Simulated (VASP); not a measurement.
These are PBE GGA with D3 dispersion (zero damping), VASP's PBE PAW potentials (set 64) (plane waves; VASP) values and carry that method's errors.

The input files of a VASP run:

POSCAR:
```
InAs
1
    0.0000000000     3.0696470008     3.0696470008
    3.0696470008     0.0000000000     3.0696470008
    3.0696470008     3.0696470008     0.0000000000
In As
1 1
Direct
  0.0000000000   0.0000000000   0.0000000000
  0.2500000000   0.2500000000   0.2500000000
```

File KPOINTS:
```
k-points along high-symmetry lines
15
Line-mode
Reciprocal
  0.000000   0.000000   0.000000 ! GAMMA
 -0.500000  -0.500000   0.000000 ! X

 -0.500000  -0.500000   0.000000 ! X
 -0.375000  -0.375000   0.250000 ! U

 -0.375000  -0.000000   0.375000 ! K
  0.000000   0.000000   0.000000 ! GAMMA

  0.000000   0.000000   0.000000 ! GAMMA
 -0.000000  -0.000000   0.500000 ! L

 -0.000000  -0.000000   0.500000 ! L
 -0.500000  -0.250000   0.250000 ! W

 -0.500000  -0.250000   0.250000 ! W
 -0.500000  -0.500000   0.000000 ! X
```

INCAR:
```
! general
SYSTEM  = InAs
PREC    = Accurate
ENCUT   = 520
LREAL   = .FALSE.
LASPH   = .TRUE.
ICHARG  = 11

! electronic loop
EDIFF   = 1E-7
NELM    = 100
ALGO    = Normal
LMAXMIX = 4

! smearing
ISMEAR  = 0
SIGMA   = 0.05

! functional
GGA     = PE
IVDW    = 11

! output
LWAVE   = .FALSE.
LCHARG  = .FALSE.
LORBIT  = 11
```

POTCAR, in this order: In_d As (PBE.64 set). Program: vasp_std. Read from the step before: CHGCAR.

The run wrote:

### OUTCAR
```
 ion  position               nearest neighbor table
   1  0.000  0.000  0.000-   2 2.66   2 2.66   2 2.66   2 2.66
   2  0.250  0.250  0.250-   1 2.66   1 2.66   1 2.66   1 2.66
  LATTYP: Found a face centered cubic cell.
 ALAT       =     6.1392940016
 Subroutine PRICEL returns:
 Original cell was already a primitive cell.
 Subroutine GETGRP returns: Found 24 space group operations
The static configuration has the point symmetry T_d .
The dynamic configuration has the point symmetry T_d .
 Subroutine INISYM returns: Found 24 space group operations
   k-points           NKPTS =     90   k-points in BZ     NKDIM =     90   number of bands    NBANDS=     13
   number of dos      NEDOS =    301   number of ions     NIONS =      2
   total plane-waves  NPLWV =  32768
   dimension x,y,z NGX =    32 NGY =   32 NGZ =   32
   dimension x,y,z NGXF=    64 NGYF=   64 NGZF=   64
   ions per type =               1   1
   PREC   = accura    normal or accurate (medium, high low for compatibility)
   ISTART =      0    job   : 0-new  1-cont  2-samecut
   ICHARG =     11    charge: 1-file 2-atom 10-const
   ISPIN  =      1    spin polarized calculation?
   LNONCOLLINEAR =      F non collinear calculations
   LSORBIT =      F    spin-orbit coupling
   INIWAV =      1    electr: 0-lowe 1-rand  2-diag
   ENCUT  =  520.0 eV  38.22 Ry    6.18 a.u.   8.07  8.07  8.07*2*pi/ulx,y,z
   NELM   =    100;   NELMIN=  2; NELMDL= -5     # of ELM steps
   EDIFF  = 0.1E-06   stopping-criterion for ELM
   LREAL  =      F    real-space projection
   NLSPLINE    = F    spline interpolate recip. space projectors
   LMAXMIX     =    4 max onsite mixed and CHGCAR
   VOSKOWN=      0    Vosko Wilk Nusair interpolation
   EDIFFG = 0.1E-05   stopping-criterion for IOM
   NSW    =      0    number of steps for IOM
   NBLOCK =      1;   KBLOCK =      1    inner block; outer block
   IBRION =     -1    ionic relax: 0-MD 1-quasi-New 2-CG
   NFREE  =      0    steps in history (QN), initial steepest desc. (CG)
   ISIF   =      2    stress and relaxation
   ISYM   =      2    0-nonsym 1-usesym 2-fastsym
   TEIN   =    0.0    initial temperature
   TEBEG  =    0.0;   TEEND  =   0.0 temperature during run
...
```

OSZICAR:
```
       N       E                     dE             d eps       ncg     rms          rms(c)
DAV:   1     0.115009698025E+03    0.11501E+03   -0.84751E+03  2345   0.148E+03
DAV:   2     0.216409798373E+01   -0.11285E+03   -0.10961E+03  2430   0.327E+02
DAV:   3    -0.626768930014E+01   -0.84318E+01   -0.82358E+01  3070   0.918E+01
DAV:   4    -0.650325089874E+01   -0.23556E+00   -0.23415E+00  2708   0.172E+01
DAV:   5    -0.651339185342E+01   -0.10141E-01   -0.10140E-01  3476   0.312E+00
DAV:   6    -0.651362123853E+01   -0.22939E-03   -0.22938E-03  2914   0.415E-01
DAV:   7    -0.651362892036E+01   -0.76818E-05   -0.76817E-05  3506   0.758E-02
DAV:   8    -0.651362902220E+01   -0.10184E-06   -0.10199E-06  2774   0.869E-03
DAV:   9    -0.651362902369E+01   -0.14809E-08   -0.16092E-08  1900   0.146E-03
   1 F= -.69394434E+01 E0= -.69378842E+01  d E =-.311838E-02
```

**OUTCAR**
```
 val. band max:        4.0585211888   @ k =   0.0000   0.0000   0.0000

 cond. band min:       4.3107994977   @ k =   0.0000   0.0000   0.0357



 k-point     1 :       0.0000    0.0000    0.0000
  band No.  band energies     occupation
      1     -10.2463      2.00000
      2     -10.2463      2.00000
      3     -10.2463      2.00000
      4     -10.1383      2.00000
      5     -10.1383      2.00000
      6      -7.5187      2.00000
      7       3.6319      2.00000
      8       4.0585      1.46510
      9       4.0585      1.46510
     10       4.0585      1.46510
     11       7.9449      0.00000
     12       7.9449      0.00000
     13       7.9449      0.00000

 k-point     2 :      -0.0357   -0.0357    0.0000
  band No.  band energies     occupation
      1     -10.2487      2.00000
      2     -10.2455      2.00000
      3     -10.2455      2.00000
      4     -10.1387      2.00000
      5     -10.1381      2.00000
      6      -7.5023      2.00000
      7       3.2860      2.00000
      8       4.0105      1.95220
      9       4.0105      1.95220
     10       4.4053      0.00000
     11       7.8737      0.00000
     12       8.0114      0.00000
     13       8.0114      0.00000

 k-point     3 :      -0.0714   -0.0714    0.0000
  band No.  band energies     occupation
      1     -10.2557      2.00000
      2     -10.2431      2.00000
      3     -10.2431      2.00000
      4     -10.1396      2.00000
      5     -10.1374      2.00000
      6      -7.4533      2.00000
      7       2.7942      2.00000
      8       3.8767      2.00000
      9       3.8767      2.00000
     10       4.8967      0.00000
     11       7.6850      0.00000
     12       8.2006      0.00000
     13       8.2006      0.00000

 k-point     4 :      -0.1071   -0.1071    0.0000
  band No.  band energies     occupation
      1     -10.2665      2.00000
      2     -10.2391      2.00000
      3     -10.2391      2.00000
      4     -10.1411      2.00000
...
```

The density is held fixed in this step, so its total energy and stress have no physical meaning. Unless said otherwise, spin-orbit coupling is left out, though it shifts the bands of the heavy elements here.

The compound is InAs in the zinc blende structure. It was relaxed first. The band edges printed in OUTCAR don't bound a real gap: the 18 electrons fill nine bands, and bands 8 to 10 meet at Γ at 4.0585 eV, so the gap is zero at this level. The s-like state that should be the conduction band minimum lies below them (band 7, 3.6319 eV). This inverted order is a failure of PBE, as real InAs is a semiconductor with a direct gap at Γ.
